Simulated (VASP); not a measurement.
Input:

```
FeO
1.0
    4.54834     2.44974     2.44974
    2.44974     4.54834     2.44974
    2.44974     2.44974     4.54834
Fe O
2 2
Cartesian
  6.99808   4.89948   6.99808
  4.72391   4.72391   4.72391
  2.36195   2.36195   2.36195
  7.08586   7.08586   7.08586
```
Starting moments (μB, in the order of the record's atoms Fe Fe O O): 3.4 -3.4 0.0 0.0.

The numbers are results of vdW-DF2, VASP's PBE PAW potentials (set 64) (plane waves; VASP 6.6.1), not measurements. Numerical set-up: 520 eV cut-off, 13×13×13 Γ-centred mesh, tetrahedra with Blöchl corrections, potentials Fe O.

The cores are frozen, which limits the accuracy of field gradients.

Q: Give the principal components of the electric field gradient (V/Å²) and the asymmetry η at each nucleus.

A: 
| atom | Vxx | Vyy | Vzz | η |
|---|---|---|---|---|
| Fe1 | 1.4 | 1.4 | -2.7 | 0.00 |
| Fe2 | 1.4 | 1.4 | -2.7 | 0.00 |
| O3 | -11.2 | -11.2 | 22.5 | 0.00 |
| O4 | -11.2 | -11.2 | 22.5 | 0.00 |

The compound is FeO in the rock salt, AFM-II order structure. It was relaxed first.
